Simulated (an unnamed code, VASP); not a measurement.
# Two plane-wave programs on NbGeO

```
O Ge Nb
1.0
     6.76255    0.00000    0.14853
     0.00000    5.32618    0.00000
    -1.10219    0.00000    5.20646
O Ge Nb
4 4 4
Direct
  0.02371 0.33097 0.33083
  0.97629 0.83097 0.16917
  0.97629 0.66903 0.66917
  0.02371 0.16903 0.83083
  0.46411 0.75478 0.48286
  0.53589 0.25478 0.01714
  0.53589 0.24522 0.51714
  0.46411 0.74522 0.98286
  0.19672 0.09304 0.19459
  0.80328 0.59304 0.30541
  0.80328 0.90696 0.80541
  0.19672 0.40696 0.69459
```

The cell was built by a generator and needn't be a form met in nature.

Alike in both runs: functional r2SCAN; k mesh 4 × 3 × 3; occupations gaussian, width 0.04 eV; no spin polarisation.

The unnamed code relaxed the structure, and its values are those at the end. VASP's run is a single point on that final structure, the one shown.

|  | VASP | unnamed code |
| --- | --- | --- |
| version | VASP 6.6.1 | unnamed code |
| potentials or method | VASP PAW PBE potentials, release 64 (O, Ge_d, Nb_sv) | PAW plane waves |
| plane-wave cutoff (eV) | 520 | 500 |
| valence electrons in the cell | 132 | 132 |

|  | VASP | unnamed code | unnamed code less VASP |
| --- | --- | --- | --- |
| pressure (GPa) | -0.1 | 0.0 | +0.14 |
| rms of the force components (eV/Å) | 0.008 | 0.005 | -0.0035 |

The functional is the same, so the differences come from potentials, cutoffs and numerics.

Caveats: the k mesh is coarse (spacing up to 0.40 Å⁻¹), so the values aren't converged; the PAW data sets were made with another functional, which shifts forces and pressure a little (VASP).
